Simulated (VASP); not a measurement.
Output of a VASP run:

### OUTCAR
```
 ion  position               nearest neighbor table
   1  0.000  0.000  0.000-   4 2.19   4 2.19   4 2.19   3 2.19   3 2.19   3 2.19
   2  0.500  0.500  0.500-   3 2.19   3 2.19   3 2.19   4 2.19   4 2.19   4 2.19
   3  0.250  0.250  0.250-   1 2.19   1 2.19   1 2.19   2 2.19   2 2.19   2 2.19
   4  0.750  0.750  0.750-   2 2.19   2 2.19   2 2.19   1 2.19   1 2.19   1 2.19
  LATTYP: Found a trigonal (rhomboedric) cell.
 ALAT       =     5.7174997784
 COS(alpha) =     0.8652759877
 Subroutine PRICEL returns following result:
  LATTYP: Found a trigonal (rhomboedric) cell.
 ALAT       =     3.2209473276
 COS(alpha) =     0.5754878982
 Subroutine GETGRP returns: Found 12 space group operations
The static configuration has the point symmetry D_3d.
The dynamic configuration has the point symmetry D_3d.
The overall configuration has the point symmetry D_3d.
 Subroutine INISYM returns: Found 12 space group operations
 Subroutine IBZKPT returns following result:
 Found    231 irreducible k-points:

 Following reciprocal coordinates:
            Coordinates               Weight
  0.000000  0.000000  0.000000      1.000000
  0.076923  0.000000  0.000000      6.000000
  0.153846  0.000000  0.000000      6.000000
  0.230769  0.000000  0.000000      6.000000
  0.307692  0.000000  0.000000      6.000000
  0.384615  0.000000  0.000000      6.000000
  0.461538 -0.000000 -0.000000      6.000000
  0.076923  0.076923  0.000000      6.000000
  0.153846  0.076923  0.000000     12.000000
  0.230769  0.076923  0.000000     12.000000
  0.307692  0.076923  0.000000     12.000000
  0.384615  0.076923  0.000000     12.000000
  0.461538  0.076923 -0.000000     12.000000
 -0.461538  0.076923 -0.000000     12.000000
 -0.384615  0.076923  0.000000     12.000000
 -0.307692  0.076923 -0.000000     12.000000
 -0.230769  0.076923  0.000000     12.000000
 -0.153846  0.076923 -0.000000     12.000000
 -0.076923  0.076923  0.000000      6.000000
  0.153846  0.153846  0.000000      6.000000
  0.230769  0.153846  0.000000     12.000000
  0.307692  0.153846  0.000000     12.000000
  0.384615  0.153846  0.000000     12.000000
  0.461538  0.153846  0.000000     12.000000
 -0.461538  0.153846  0.000000     12.000000
 -0.384615  0.153846  0.000000     12.000000
 -0.307692  0.153846 -0.000000     12.000000
 -0.230769  0.153846 -0.000000     12.000000
 -0.153846  0.153846  0.000000      6.000000
  0.230769  0.230769  0.000000      6.000000
  0.307692  0.230769  0.000000     12.000000
  0.384615  0.230769  0.000000     12.000000
  0.461538  0.230769  0.000000     12.000000
 -0.461538  0.230769  0.000000     12.000000
 -0.384615  0.230769  0.000000     12.000000
 -0.307692  0.230769 -0.000000     12.000000
 -0.230769  0.230769  0.000000      6.000000
  0.307692  0.307692  0.000000      6.000000
  0.384615  0.307692  0.000000     12.000000
  0.461538  0.307692  0.000000     12.000000
   k-points           NKPTS =    231   k-points in BZ     NKDIM =    231   number of bands    NBANDS=     18
   number of dos      NEDOS =    601   number of ions     NIONS =      4
   total plane-waves  NPLWV = 110592
   dimension x,y,z NGX =    48 NGY =   48 NGZ =   48
   dimension x,y,z NGXF=    96 NGYF=   96 NGZF=   96
   ions per type =               2   2
   PREC   = accura    normal or accurate (medium, high low for compatibility)
   ISTART =      0    job   : 0-new  1-cont  2-samecut
   ICHARG =      2    charge: 1-file 2-atom 10-const
   ISPIN  =      2    spin polarized calculation?
   LNONCOLLINEAR =      F non collinear calculations
   LSORBIT =      F    spin-orbit coupling
   INIWAV =      1    electr: 0-lowe 1-rand  2-diag
   ENCUT  =  520.0 eV  38.22 Ry    6.18 a.u.  10.63 10.63 10.63*2*pi/ulx,y,z
   NELM   =    100;   NELMIN=  2; NELMDL= -5     # of ELM steps
   EDIFF  = 0.1E-06   stopping-criterion for ELM
   LREAL  =      F    real-space projection
   NLSPLINE    = F    spline interpolate recip. space projectors
...
```

**OSZICAR**
```
       N       E                     dE             d eps       ncg     rms          rms(c)
DAV:   1     0.268289087965E+03    0.26829E+03   -0.13969E+04 16728   0.187E+03
DAV:   2     0.178646167500E+02   -0.25042E+03   -0.24184E+03 16818   0.403E+02
DAV:   3    -0.245715468880E+02   -0.42436E+02   -0.40471E+02 24372   0.171E+02
DAV:   4    -0.268098512524E+02   -0.22383E+01   -0.21763E+01 22378   0.373E+01
DAV:   5    -0.268659875107E+02   -0.56136E-01   -0.55825E-01 23562   0.563E+00    0.228E+01
DAV:   6    -0.224533700910E+02    0.44126E+01   -0.81222E+01 26016   0.111E+02    0.266E+01
DAV:   7    -0.204308064563E+02    0.20226E+01   -0.21869E+01 29854   0.903E+01    0.111E+01
DAV:   8    -0.205103327390E+02   -0.79526E-01   -0.17689E+00 19282   0.144E+01    0.669E+00
DAV:   9    -0.205548411963E+02   -0.44508E-01   -0.13091E+00 27018   0.211E+01    0.342E+00
DAV:  10    -0.204548378523E+02    0.10000E+00   -0.45720E-01 26562   0.160E+01    0.586E-01
DAV:  11    -0.204571556006E+02   -0.23177E-02   -0.81979E-02 25090   0.280E+00    0.137E-01
DAV:  12    -0.204574346347E+02   -0.27903E-03   -0.19094E-03 18118   0.464E-01    0.103E-01
DAV:  13    -0.204575676441E+02   -0.13301E-03   -0.83255E-04 21214   0.407E-01    0.685E-02
DAV:  14    -0.204575387533E+02    0.28891E-04   -0.89107E-05 24812   0.184E-01    0.236E-02
DAV:  15    -0.204575236103E+02    0.15143E-04   -0.62363E-05 20454   0.686E-02    0.168E-02
DAV:  16    -0.204575079210E+02    0.15689E-04   -0.14778E-05 26112   0.571E-02    0.104E-02
DAV:  17    -0.204574999395E+02    0.79815E-05   -0.25345E-06 25364   0.245E-02    0.103E-02
DAV:  18    -0.204574958109E+02    0.41286E-05   -0.51174E-07 10764   0.816E-03    0.945E-03
DAV:  19    -0.204574599448E+02    0.35866E-04   -0.32036E-05 25526   0.659E-02    0.721E-03
DAV:  20    -0.204574542253E+02    0.57195E-05   -0.16188E-06 21106   0.127E-02    0.523E-03
DAV:  21    -0.204574515472E+02    0.26781E-05   -0.16327E-06 21212   0.225E-02    0.237E-03
DAV:  22    -0.204574494751E+02    0.20720E-05   -0.16118E-07  8622   0.386E-03    0.790E-04
DAV:  23    -0.204574485813E+02    0.89385E-06   -0.63562E-08  8386   0.365E-03    0.453E-04
DAV:  24    -0.204574479709E+02    0.61034E-06   -0.17057E-08  8376   0.181E-03    0.323E-04
DAV:  25    -0.204574474779E+02    0.49307E-06   -0.14981E-08  8358   0.152E-03    0.133E-04
DAV:  26    -0.204574472550E+02    0.22287E-06   -0.40255E-09  8362   0.738E-04    0.163E-04
DAV:  27    -0.204574473050E+02   -0.49954E-07   -0.11342E-09  8360   0.436E-04
   1 F= -.20457447E+02 E0= -.20457447E+02  d E =0.000000E+00  mag=     0.0000
```

### OUTCAR
```
------------------------ aborting loop because EDIFF is reached ----------------------------------------
  FORCE on cell =-STRESS in cart. coord.  units (eV):
  Direction    XX          YY          ZZ          XY          YZ          ZX
  --------------------------------------------------------------------------------------
  Total        0.0044689      0.0044689      0.0044689     -0.0797930     -0.0797930     -0.0797930
  in kB        0.1720773      0.1720773      0.1720773     -3.0724639     -3.0724639     -3.0724639
  external PRESSURE =       0.1720773 kB  Pullay stress =       0.0000000 kB
  volume of cell :       41.61
      direct lattice vectors                 reciprocal lattice vectors
     4.548335083  2.449739954  2.449739954     0.352954362 -0.123554892 -0.123554892
     2.449739954  4.548335083  2.449739954    -0.123554892  0.352954362 -0.123554892
     2.449739954  2.449739954  4.548335083    -0.123554892 -0.123554892  0.352954362
 POSITION                                       TOTAL-FORCE (eV/Angst)
 -----------------------------------------------------------------------------------
      0.00000      0.00000      0.00000        -0.000000      0.000000      0.000000
      4.72391      4.72391      4.72391        -0.000000      0.000000     -0.000000
      2.36195      2.36195      2.36195         0.000000     -0.000000      0.000000
      7.08586      7.08586      7.08586         0.000000     -0.000000     -0.000000
 -----------------------------------------------------------------------------------
    total drift:                                0.000000     -0.000000     -0.000000
  FREE ENERGIE OF THE ION-ELECTRON SYSTEM (eV)
  ---------------------------------------------------
  free  energy   TOTEN  =       -20.4574473050 eV

  energy  without entropy=      -20.4574473050  energy(sigma->0) =      -20.45744730

 total charge

# of ion       s       p       d       tot
------------------------------------------
    1        0.271   0.315   6.144   6.731
    2        0.271   0.315   6.144   6.731
    3        1.560   3.432   0.000   4.992
    4        1.560   3.432   0.000   4.992
--------------------------------------------------
tot          3.663   7.494  12.288  23.446

 magnetization (x)

# of ion       s       p       d       tot
------------------------------------------
    1        0.003  -0.002   3.397   3.399
    2       -0.003   0.002  -3.397  -3.399
    3        0.000   0.000   0.000   0.000
    4        0.000   0.000   0.000   0.000
--------------------------------------------------
tot          0.000   0.000   0.000   0.000

 Electric field gradients after diagonalization (V/A^2)
 (convention: |V_zz| > |V_xx| > |V_yy|)
----------------------------------------------------------------------
 ion       V_xx      V_yy      V_zz     asymmetry (V_yy - V_xx)/ V_zz
----------------------------------------------------------------------
   1       1.370     1.370    -2.739       0.000
   2       1.370     1.370    -2.739       0.000
   3     -11.227   -11.227    22.454       0.000
   4     -11.227   -11.227    22.454       0.000
```
(Selected blocks of OUTCAR.)

File POSCAR:
```
FeO
1
    4.5483350834     2.4497399541     2.4497399541
    2.4497399541     4.5483350834     2.4497399541
    2.4497399541     2.4497399541     4.5483350834
Fe O
2 2
Direct
  1.0000000000   0.0000000000   1.0000000000
  0.5000000000   0.5000000000   0.5000000000
  0.2500000000   0.2500000000   0.2500000000
  0.7500000000   0.7500000000   0.7500000000
```

Question: Write an INCAR and KPOINTS that could have produced this output.

Answer: Several could match; the one computed here: the input of the run itself, vdW-DF2, plane waves, VASP's PBE PAW potentials (set 64).

File KPOINTS:
```
Automatic mesh
0
Gamma
13 13 13
0 0 0
```

### INCAR
```
SYSTEM = FeO
PREC = Accurate
ENCUT = 520
EDIFF = 1E-7
NELM = 100
ALGO = Normal
LREAL = .FALSE.
LASPH = .TRUE.
ISMEAR = -5
GGA = ML
ZAB_VDW = -1.8867
LUSE_VDW = .TRUE.
AGGAC = 0.0
LMAXMIX = 4
ISPIN = 2
MAGMOM = 3.4 -3.4 0.0 0.0
LORBIT = 11
LWAVE = .FALSE.
LCHARG = .TRUE.
NEDOS = 601
ISIF = 2
LEFG = .TRUE.
```

POTCAR, in this order: Fe O (PBE.64 set). Program: vasp_std.

For a metal the tetrahedron method with Blöchl corrections gives inexact stress and forces.

The compound is FeO in the rock salt, AFM-II order structure. It was relaxed first.
